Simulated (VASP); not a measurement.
## VASP 6.6.1 run: BeSnP₂

INCAR

```
BMIX = 0.0001
GGA = PE
NELM = 75
EDIFF = 1E-7
ENCUT = 520
AMIX = 3
NSW = 0
ISMEAR = -1
LREAL = .FALSE.
LWAVE = .FALSE.
SIGMA = 0.02
IBRION = -1
ISIF = 2
LCHARG = .FALSE.
LASPH = .TRUE.
IMIX = 1
NBANDS = 21
PREC = Accurate
```

KPOINTS

```
KPOINTS created by Atomic Simulation Environment
0
Gamma
12 12 4
0 0 0
```

POSCAR

```
Be Sn P
 1.0000000000000000
     3.8178642004045238    0.0000000000287546    0.0000000000000000
    -1.9089321002271642    3.3063673857351037   -0.0000000000000000
     0.0000000000000000   -0.0000000000000000    6.3664146506883261
 Be  Sn  P
   1   1   2
Cartesian
 -0.0000000000166015  2.2042449238329866 -0.1376075471688202
  1.9089321001939614  1.1021224619308705  3.3413082179561027
 -0.0000000000166015  2.2042449238329866  2.1346511045193703
  1.9089321001939614  1.1021224619308705  5.8028738627612775
```

The recommended PBE PAW datasets give the neutral cell 26 valence electrons.

Command

```
mpirun -np 1 vasp_std
```

Problem. Predict the outcome of this run.

Solution. VASP stopped with an error.

OSZICAR

```
N       E                     dE             d eps       ncg     rms          rms(c)
DAV:   1     0.182020525336E+03    0.18202E+03   -0.12141E+04  2933   0.140E+03
DAV:   2     0.112646083735E+01   -0.18089E+03   -0.17240E+03  2983   0.370E+02
DAV:   3    -0.189717776444E+02   -0.20098E+02   -0.19703E+02  3560   0.105E+02
DAV:   4    -0.196757902629E+02   -0.70401E+00   -0.70236E+00  3618   0.205E+01
DAV:   5    -0.196926414057E+02   -0.16851E-01   -0.16849E-01  3928   0.343E+00    0.636E+00
DAV:   6    -0.661816276315E+02   -0.46489E+02   -0.25922E+02  4504   0.101E+02    0.229E+01
DAV:   7    -0.494995099551E+04   -0.48838E+04   -0.37513E+04  5788   0.840E+02    0.102E+03
DAV:   8    -0.631047423103E+05   -0.58155E+05   -0.32271E+05  4711   0.260E+03    0.305E+03
DAV:   9    -0.336364551250E+06   -0.27326E+06   -0.73957E+05  5188   0.392E+03    0.626E+03
DAV:  10    -0.154234219842E+07   -0.12060E+07   -0.17982E+06  5220   0.103E+04    0.127E+04
```

Standard output (part)

```
POSCAR found type information on POSCAR BeSnP
 POSCAR found :  3 types and       4 ions
 LDA part: xc-table for (Slater+PW92), standard interpolation
 POSCAR, INCAR and KPOINTS ok, starting setup
 WAVECAR not read
 entering main loop
|     EEEEEEE  RRRRRR   RRRRRR   OOOOOOO  RRRRRR      ###     ###     ###     |
|     E        R     R  R     R  O     O  R     R     ###     ###     ###     |
|     E        R     R  R     R  O     O  R     R     ###     ###     ###     |
|     EEEEE    RRRRRR   RRRRRR   O     O  RRRRRR       #       #       #      |
|     E        R    R   R    R   O     O  R    R      ###     ###     ###     |
|     EEEEEEE  R     R  R     R  OOOOOOO  R     R     ###     ###     ###     |
|     ERROR FEXCP: supplied Exchange-correletion table                        |
|      is too small, maximal index : 9967                                     |
|       ---->  I REFUSE TO CONTINUE WITH THIS SICK JOB ... BYE!!! <----       |
```

The fault: mixing far too strong.

The VASP run behind this (4 atoms in its input) lasted 27 s of wall time on one MPI rank of Intel Xeon 6975P-C. The host was shared, so the time is rough.
